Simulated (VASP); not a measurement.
# SnC2 (I4/mmm) in VASP: a series of runs

Runs on SnC2. Level: PBEsol. Tasks: single point, relaxation of cell and atoms.

Program: VASP 6.6.1. These are calculated values, not measurements. Logs are shortened: lines on timing, memory, paths and dates and some standing lists are left out, and cuts for length are marked.

**1. Starting point**

The structure is tetragonal, space group I4/mmm (No. 139). Conventional cell: a = 3.985 Å, b = 3.985 Å, c = 6.522 Å, α = 90.00°, β = 90.00°, γ = 90.00°. Sn (site symmetry 4/mmm) is surrounded by 10 C at 2.63 to 2.89 Å. Around C (site symmetry 4mm) lie 1 C at 1.27 Å.

The cell comes from a database or a generator and needn't be the stable form of this composition.

**2. Single point, PBEsol**

File INCAR:

```
PREC     = Accurate       # precision mode
ENCUT    = 520            # plane-wave cutoff, eV
EDIFF    = 1E-7           # SCF threshold, eV
ISMEAR   = 0              # smearing method
SIGMA    = 0.02           # smearing width, eV
LREAL    = False          # projectors in reciprocal space
LASPH    = True           # aspherical terms in the spheres
NELM     = 100            # most SCF steps
ALGO     = Fast           # electronic algorithm
ISIF     = 2              # what is computed and relaxed
LWAVE    = False          # write WAVECAR
LCHARG   = True           # write CHGCAR
GGA      = PS             # functional
LELF     = True           # ELF
LVHAR    = True         
NBANDS   = 18             # bands
```

File KPOINTS:

```
Automatic mesh
0
Gamma
  12 12 12
```

File POSCAR:

```
SnC2
1.0
   -1.9925205438      1.9925205438      3.2608017488
    1.9925205438     -1.9925205438      3.2608017488
    1.9925205438      1.9925205438     -3.2608017488
Sn C
1 2
Direct
    0.0000000000      0.0000000000      0.0000000000
    0.5973540914      0.5973540914      0.0000000000
    0.4026459086      0.4026459086      0.0000000000
```

Potentials or basis: VASP PAW PBE potentials, release 64 (Sn_d, C).

Run with:

```
$ cat potpaw_PBE.64/Sn_d/POTCAR potpaw_PBE.64/C/POTCAR > POTCAR
$ mpirun -np 1 vasp_std > vasp.out
```

OUTCAR:

```text
PREC = Accurate
   ENCUT = 520
   EDIFF = 1E-7
   ISMEAR = 0
   LREAL = False
   LASPH = True
   NELM = 100
   ISIF = 2
   GGA = PS

 ion  position               nearest neighbor table
   1  0.000  0.000  0.000-   2 2.63   3 2.63   2 2.89   3 2.89   2 2.89   2 2.89   2 2.89   3 2.89
                             3 2.89   3 2.89
   2  0.597  0.597  0.000-   3 1.27   1 2.63   1 2.89   1 2.89   1 2.89   1 2.89
   3  0.403  0.403  0.000-   2 1.27   1 2.63   1 2.89   1 2.89   1 2.89   1 2.89

  LATTYP: Found a body centered tetragonal cell.
 ALAT       =     3.9850410876
 C/A-ratio  =     1.6365210180

  Lattice vectors:

 A1 = (  -1.9925205438,   1.9925205438,   3.2608017488)
 A2 = (   1.9925205438,  -1.9925205438,   3.2608017488)
 A3 = (   1.9925205438,   1.9925205438,  -3.2608017488)

Analysis of symmetry for initial positions (statically):
=====================================================================
 Subroutine PRICEL returns:
 Original cell was already a primitive cell.

 Routine SETGRP: Setting up the symmetry group for a
 body centered tetragonal supercell.

 Subroutine GETGRP returns: Found 16 space group operations
 (whereof 16 operations were pure point group operations)
 out of a pool of 16 trial point group operations.

The static configuration has the point symmetry D_4h.

Analysis of symmetry for dynamics (positions and initial velocities):
=====================================================================
 Subroutine PRICEL returns:
 Original cell was already a primitive cell.

 Routine SETGRP: Setting up the symmetry group for a
 body centered tetragonal supercell.

 Subroutine GETGRP returns: Found 16 space group operations
 (whereof 16 operations were pure point group operations)
 out of a pool of 16 trial point group operations.

The dynamic configuration has the point symmetry D_4h.

 Subroutine INISYM returns: Found 16 space group operations
 (whereof 16 operations are pure point group operations),
 and found     1 'primitive' translations

----------------------------------------------------------------------------------------

                                     Primitive cell

  volume of cell :      51.7833

  direct lattice vectors                    reciprocal lattice vectors
    -1.992520544  1.992520544  3.260801749     0.000000000  0.250938442  0.153336522
     1.992520544 -1.992520544  3.260801749     0.250938442  0.000000000  0.153336522
     1.992520544  1.992520544 -3.260801749     0.250938442  0.250938442  0.000000000

  length of vectors
     4.309652455  4.309652455  4.309652455     0.294078545  0.294078545  0.354880547

  position of ions in fractional coordinates (direct lattice)
     0.000000000  0.000000000  0.000000000
     0.597354091  0.597354091  0.000000000
     0.402645909  0.402645909  0.000000000

  ion indices of the primitive-cell ions
   primitive index   ion index
                 1           1
                 2           2
                 3           3

----------------------------------------------------------------------------------------

 KPOINTS: Automatic mesh

Automatic generation of k-mesh.
 Grid dimensions read from file:
 generate k-points for:   12   12   12

 Generating k-lattice:

  Cartesian coordinates                     Fractional coordinates (reciprocal lattice)
     0.000000000  0.020911537  0.012778044     0.083333333  0.000000000  0.000000000
     0.020911537  0.000000000  0.012778044     0.000000000  0.083333333  0.000000000
     0.020911537  0.020911537  0.000000000     0.000000000  0.000000000  0.083333333

  Length of vectors
     0.024506545  0.024506545  0.029573379

  Shift w.r.t. Gamma in fractional coordinates (k-lattice)
     0.000000000  0.000000000  0.000000000

 Subroutine IBZKPT returns following result:
 ===========================================

 Found    163 irreducible k-points:

 Following reciprocal coordinates:
            Coordinates               Weight
  0.000000  0.000000  0.000000      1.000000
  0.083333  0.000000 -0.000000      8.000000
  0.166667  0.000000 -0.000000      8.000000
  0.250000  0.000000  0.000000      8.000000
  0.333333  0.000000 -0.000000      8.000000
  0.416667  0.000000 -0.000000      8.000000
[... 16 lines left out ...]
  0.500000  0.166667  0.000000     16.000000
 -0.416667  0.166667  0.000000     16.000000
 [... further k-points ...]
   k-points           NKPTS =    163   k-points in BZ     NKDIM =    163   number of bands    NBANDS=     18
   number of dos      NEDOS =    301   number of ions     NIONS =      3
   total plane-waves  NPLWV =  32768
   dimension x,y,z NGX =    32 NGY =   32 NGZ =   32
   dimension x,y,z NGXF=    64 NGYF=   64 NGZF=   64
   ions per type =               1   2
   NGX,Y,Z   is equivalent  to a cutoff of  12.34, 12.34, 12.34 a.u.
   NGXF,Y,Z  is equivalent  to a cutoff of  24.69, 24.69, 24.69 a.u.
 SYSTEM =  unknown system
   PREC   = accura    normal or accurate (medium, high low for compatibility)
   ISTART =      0    job   : 0-new  1-cont  2-samecut
   ICHARG =      2    charge: 1-file 2-atom 10-const
   ISPIN  =      1    spin polarized calculation?
   LNONCOLLINEAR =      F non collinear calculations
   LSORBIT =      F    spin-orbit coupling
   LASPH  =      T    aspherical Exc in radial PAW
   ENCUT  =  520.0 eV  38.22 Ry    6.18 a.u.   8.01  8.01  8.01*2*pi/ulx,y,z
   NELM   =    100;   NELMIN=  2; NELMDL= -5     # of ELM steps
   EDIFF  = 0.1E-06   stopping-criterion for ELM
   LREAL  =      F    real-space projection
   EDIFFG = 0.1E-05   stopping-criterion for IOM
   NSW    =      0    number of steps for IOM
   IBRION =     -1    ionic relax: 0-MD 1-quasi-New 2-CG
   NFREE  =      0    steps in history (QN), initial steepest desc. (CG)
   ISIF   =      2    stress and relaxation
   ISYM   =      2    0-nonsym 1-usesym 2-fastsym
   POTIM  = 0.5000    time-step for ionic-motion
   TEBEG  =    0.0;   TEEND  =   0.0 temperature during run
   PSTRESS=    0.0 pullay stress
   NELECT =      22.0000    total number of electrons
   NUPDOWN=      -1.0000    fix difference up-down
   EMIN   =  10.00;   EMAX   =-10.00  energy-range for DOS
   EFERMI =   0.00;   METHOD = LEGACY
   ISMEAR =     0;   SIGMA  =   0.02  broadening in eV -4-tet -1-fermi 0-gaus
   EFERMI_NEDOS =   21; number of points for ismear=-14 and -15
   IALGO  =     68    algorithm
   IMIX   =      4    mixing-type and parameters
     AMIX     =   0.40;   BMIX     =  1.00
     AMIX_MAG =   1.60;   BMIX_MAG =  1.00
  volume/ion in A,a.u.               =      17.26       116.48
  Fermi-wavevector in a.u.,A,eV,Ry     =   1.230701  2.325687 20.607708  1.514624
  Thomas-Fermi vector in A             =   2.365539
   LORBIT       =      0    0 simple, 1 ext, 2 COOP (PROOUT), +10 PAW based schemes
   GGA     = PS    functional components
   LHFCALC =     F    Hartree Fock is set to
   AEXX    =    0.0000 exact exchange contribution
   IVDW    =     0    specifies the selected vdW correction
   LEPSILON=     F    determine dielectric tensor
   LRPA    =     F    only Hartree local field effects (RPA)
 non-spin polarized calculation
 RMM-DIIS sequential band-by-band and
 Gauss-broadening in eV      SIGMA  =   0.02
  energy-cutoff  :      520.00
  volume of cell :       51.78
 maximum number of plane-waves:      1428
   NGX = 15   NGY = 15   NGZ = 15

 number of electron      22.0000000 magnetization

 Free energy of the ion-electron system (eV)
  ---------------------------------------------------
  ext. energy  EPLUGINS =         0.00000000
  ---------------------------------------------------
  free energy    TOTEN  =       -19.18406340 eV

  energy without entropy =      -19.18406340  energy(sigma->0) =      -19.18406340

 E-fermi :   5.5724     XC(G=0):  -9.9675

 val. band max:        5.4387832498   @ k =  -0.1667   0.1667   0.1667
 cond. band min:       5.8522051571   @ k =   0.5000   0.5000  -0.0000
 fundamental gap:      0.4134219073
 Fermi energy:         5.5723950853

 k-point     1 :       0.0000    0.0000    0.0000
  band No.  band energies     occupation
      1     -16.2817      2.00000
      2     -16.2512      2.00000
      3     -16.2080      2.00000
      4     -16.2080      2.00000
      5     -16.1895      2.00000
      6      -9.9128      2.00000
[... 10 lines left out ...]
     17      11.9373      0.00000
     18      13.6309      0.00000

 k-point     2 :       0.0833    0.0000   -0.0000
  band No.  band energies     occupation
      1     -16.2805      2.00000
      2     -16.2520      2.00000
      3     -16.2081      2.00000
      4     -16.2074      2.00000
      5     -16.1891      2.00000
      6      -9.8820      2.00000
[... 10 lines left out ...]
     17      12.1220      0.00000
     18      13.9980      0.00000

 k-point     3 :       0.1667    0.0000   -0.0000
  band No.  band energies     occupation
      1     -16.2773      2.00000
      2     -16.2541      2.00000
      3     -16.2085      2.00000
      4     -16.2058      2.00000
      5     -16.1877      2.00000
      6      -9.7953      2.00000
[... 10 lines left out ...]
     17      12.4759      0.00000
     18      14.8816      0.00000

 k-point     4 :       0.2500    0.0000    0.0000
  band No.  band energies     occupation
      1     -16.2732      2.00000
      2     -16.2570      2.00000
      3     -16.2093      2.00000
      4     -16.2034      2.00000
      5     -16.1854      2.00000
      6      -9.6707      2.00000
[... 10 lines left out ...]
     17      12.9524      0.00000
     18      15.7380      0.00000

 k-point     5 :       0.3333    0.0000   -0.0000
  band No.  band energies     occupation
      1     -16.2693      2.00000
      2     -16.2600      2.00000
      3     -16.2103      2.00000
      4     -16.2011      2.00000
      5     -16.1826      2.00000
      6      -9.5379      2.00000
[... 10 lines left out ...]
     17      13.4324      0.00000
     18      15.8223      0.00000

 k-point     6 :       0.4167    0.0000   -0.0000
  band No.  band energies     occupation
      1     -16.2666      2.00000
      2     -16.2622      2.00000
      3     -16.2112      2.00000
      4     -16.1993      2.00000
      5     -16.1802      2.00000
      6      -9.4345      2.00000
[... 10 lines left out ...]
     17      13.4963      0.00000
     18      15.9805      0.00000

 k-point     7 :       0.5000    0.0000    0.0000
  band No.  band energies     occupation
      1     -16.2657      2.00000
      2     -16.2630      2.00000
      3     -16.2115      2.00000
      4     -16.1986      2.00000
      5     -16.1793      2.00000
      6      -9.3953      2.00000
[... 10 lines left out ...]
     17      13.1919      0.00000
     18      16.4341      0.00000

 k-point     8 :       0.0833    0.0833    0.0000
  band No.  band energies     occupation
      1     -16.2794      2.00000
      2     -16.2527      2.00000
      3     -16.2077      2.00000
      4     -16.2065      2.00000
      5     -16.1891      2.00000
      6      -9.8363      2.00000
[... 10 lines left out ...]
     17      12.1613      0.00000
     18      14.6181      0.00000
[... 229 lines left out ...]
     17      12.9710      0.00000
     18      16.2815      0.00000

 k-point    20 :       0.2500    0.1667   -0.0000
  band No.  band energies     occupation
      1     -16.2683      2.00000
      2     -16.2617      2.00000
      3     -16.2067      2.00000
      4     -16.2033      2.00000
      5     -16.1850      2.00000
      6      -9.5170      2.00000
[... 10 lines left out ...]
     17      13.4913      0.00000
     18      15.5614      0.00000

 k-point    21 :       0.3333    0.1667   -0.0000
  band No.  band energies     occupation
      1     -16.2658      2.00000
      2     -16.2639      2.00000
      3     -16.2081      2.00000
      4     -16.2014      2.00000
      5     -16.1825      2.00000
      6      -9.4053      2.00000
[... 10 lines left out ...]
     17      13.8193      0.00000
     18      15.4061      0.00000

 k-point    22 :       0.4167    0.1667   -0.0000
  band No.  band energies     occupation
      1     -16.2689      2.00000
      2     -16.2607      2.00000
      3     -16.2096      2.00000
      4     -16.2004      2.00000
      5     -16.1802      2.00000
      6      -9.3379      2.00000
[... 10 lines left out ...]
     17      13.9807      0.00000
     18      15.9702      0.00000

 k-point    23 :       0.5000    0.1667    0.0000
  band No.  band energies     occupation
      1     -16.2702      2.00000
      2     -16.2594      2.00000
      3     -16.2109      2.00000
      4     -16.2003      2.00000
      5     -16.1789      2.00000
      6      -9.3374      2.00000
[... 10 lines left out ...]
     17      14.2319      0.00000
     18      16.5986      0.00000

 k-point    24 :      -0.4167    0.1667    0.0000
  band No.  band energies     occupation
      1     -16.2693      2.00000
      2     -16.2601      2.00000
      3     -16.2117      2.00000
      4     -16.2011      2.00000
      5     -16.1790      2.00000
      6      -9.4043      2.00000
[... 10 lines left out ...]
     17      14.6318      0.00000
     18      16.4804      0.00000

 [... further k-points ...]
[... 5 lines left out ...]
  --------------------------------------------------------------------------------------
  -------------------------------------------------------------------------------------
  Total       -0.0013451     -0.0013451      0.1621145      0.0000000      0.0000000      0.0000000
  in kB       -0.0416179     -0.0416179      5.0158261      0.0000000      0.0000000      0.0000000
  external PRESSURE =       1.6441968 kB  Pullay stress =       0.0000000 kB

 VOLUME and BASIS-vectors are now :
 -----------------------------------------------------------------------------
  energy-cutoff  :      520.00
  volume of cell :       51.78
      direct lattice vectors                 reciprocal lattice vectors
    -1.992520544  1.992520544  3.260801749     0.000000000  0.250938442  0.153336522
     1.992520544 -1.992520544  3.260801749     0.250938442  0.000000000  0.153336522
     1.992520544  1.992520544 -3.260801749     0.250938442  0.250938442  0.000000000

 POSITION                                       TOTAL-FORCE (eV/Angst)
 -----------------------------------------------------------------------------------
      0.00000      0.00000      0.00000        -0.000000     -0.000000     -0.000000
      0.00000      0.00000      3.89571        -0.000000     -0.000000      0.134477
      0.00000      0.00000      2.62590         0.000000      0.000000     -0.134477
 -----------------------------------------------------------------------------------
    total drift:                                0.000000      0.000000      0.000000

  FREE ENERGIE OF THE ION-ELECTRON SYSTEM (eV)
  ---------------------------------------------------
  free  energy   TOTEN  =       -19.1840633994 eV

  energy  without entropy=      -19.1840633994  energy(sigma->0) =      -19.18406340
```

It took 99 s on 1 thread of AMD EPYC 9R14 (Zen 4), shared host; peak memory 0.25 GiB.

Results:

- Free energy: -19.1841 eV
- Pressure: 0.2 GPa
- Largest force: 0.134 eV/Å
- Band gap on the k mesh: 0.41 eV, indirect (least direct gap 1.13 eV)

Forces in eV/Å, atoms in the order of the input:
```
Sn   0.000  0.000  0.000
C    0.000  0.000  0.134
C    0.000  0.000 -0.134
```

Stress tensor (GPa, compression positive):
```
0.00 0.00 0.00
0.00 0.00 0.00
0.00 0.00 0.50
```

Levels at points of the mesh, in eV from the valence-band top:
| k point | band 9 | band 10 | band 11 | band 12 | band 13 | band 14 |
| --- | --- | --- | --- | --- | --- | --- |
| (0.00, 0.00, 0.00) | -3.69 | -3.69 | -0.43 | 2.31 | 2.31 | 2.65 |
| (0.50, 0.00, 0.00) | -4.51 | -3.53 | -0.92 | 0.58 | 1.67 | 2.21 |
| (0.50, 0.50, 0.00) | -6.10 | -4.87 | -1.19 | 0.41 | 3.88 | 3.99 |
| (0.50, 0.50, 0.50) | -4.64 | -4.64 | -1.82 | 3.98 | 4.74 | 4.74 |

Caveat: the PAW data sets were made with another functional, which shifts forces and pressure a little; spin-orbit coupling is left out, which moves the levels of the heavy elements. A k mesh can miss the band edges.

**3. Relaxation of cell and atoms, PBEsol**

This run uses another cell than the first one, of 17.15 Å³/atom, 0.993 times its volume.

File INCAR:

```
SYSTEM = SnC2
ALGO     = Fast           ! electronic algorithm
EDIFF    = 1E-7           ! SCF threshold, eV
EDIFFG   = -0.005         ! ionic threshold
ENCUT    = 600            ! plane-wave cutoff, eV
GGA      = PS             ! functional
IBRION   = 2              ! ionic algorithm
ISIF     = 3              ! what is computed and relaxed
ISMEAR   = 0              ! smearing method
LASPH    = .True.         ! aspherical terms in the spheres
LCHARG   = .False.        ! write CHGCAR
LREAL    = .False.        ! projectors in reciprocal space
LWAVE    = .False.        ! write WAVECAR
NELM     = 100            ! most SCF steps
NSW      = 100            ! ionic steps
PREC     = Accurate       ! precision mode
SIGMA    = 0.02           ! smearing width, eV
```

File KPOINTS:

```
k-points
0
Gamma
  12 12 12
  0 0 0
```

File POSCAR:

```
SnC2
1.0
   -1.9867551384      1.9867551384      3.2582534043
    1.9867551384     -1.9867551384      3.2582534043
    1.9867551384      1.9867551384     -3.2582534043
Sn C
1 2
Direct
    0.0000000000      0.0000000000      0.0000000000
    0.5973763579      0.5973763579      0.0000000000
    0.4026236421      0.4026236421      0.0000000000
```

Potentials or basis: VASP PAW PBE potentials, release 64 (Sn_d, C).

Run with:

```
$ cat potpaw_PBE.64/Sn_d/POTCAR potpaw_PBE.64/C/POTCAR > POTCAR
$ mpirun -np 1 vasp_std > vasp.out
```

Wall time 13 min (1 thread of AMD EPYC 9R14 (Zen 4), shared host); peak memory 0.3 GiB.

It converged, with:

```
Free energy                            : -19.1858 eV
Relaxed volume                         : 17.25 Å³/atom
Relaxed cell                           : a = 4.309 Å, b = 4.309 Å, c = 4.309 Å, α = 124.93°, β = 124.93°, γ = 81.65°
Space group after relaxing (to 0.05 Å) : I4/mmm (No. 139)
Energy gained by relaxing              : 0.2 meV/atom
Ionic steps                            : 11
Pressure after relaxing                : 0.0 GPa
Band gap on the k mesh                 : 0.39 eV, indirect (least direct gap 1.11 eV)
```

The path:
| step | energy change (eV) | largest force (eV/Å) | pressure (GPa) | volume (Å³) |
| --- | --- | --- | --- | --- |
| 1 | 0.0000 | 0.1731 | 0.53 | 51.44 |
| 2 | 0.0126 | 1.2982 | -1.76 | 51.86 |
| 3 | -0.0003 | 0.0297 | 0.23 | 51.50 |
| 4 | -0.0005 | 0.0159 | 0.02 | 51.69 |
| 5 | -0.0005 | 0.0122 | -0.01 | 51.75 |
| 6 | -0.0005 | 0.0035 | -0.15 | 51.87 |
| 7 | -0.0005 | 0.0106 | -0.04 | 51.77 |
| 8 | -0.0005 | 0.0109 | -0.04 | 51.76 |
| 9 | -0.0005 | 0.1009 | 0.14 | 51.73 |
| 10 | -0.0005 | 0.0072 | -0.01 | 51.76 |
| 11 | -0.0005 | 0.0015 | 0.00 | 51.74 |

Final structure:
```xyz
3
Lattice="-1.9919 1.9919 3.2604 1.9919 -1.9919 3.2604 1.9919 1.9919 -3.2604" Properties=species:S:1:pos:R:3 pbc="T T T"
Sn    0.0000    0.0000    0.0000
C     0.0000    0.0000    3.8962
C     0.0000    0.0000    2.6246
```

Levels at points of the mesh, in eV from the valence-band top:
```
           k point  band 9  band 10  band 11  band 12  band 13  band 14
(0.00, 0.00, 0.00)   -3.69    -3.69    -0.44     2.29     2.29     2.64
(0.50, 0.00, 0.00)   -4.52    -3.53    -0.92     0.57     1.66     2.19
(0.50, 0.50, 0.00)   -6.12    -4.87    -1.20     0.39     3.88     3.99
(0.50, 0.50, 0.50)   -4.64    -4.64    -1.82     3.97     4.72     4.72
```

Caveat: the PAW data sets were made with another functional, which shifts forces and pressure a little; spin-orbit coupling is left out, which moves the levels of the heavy elements. A k mesh can miss the band edges.
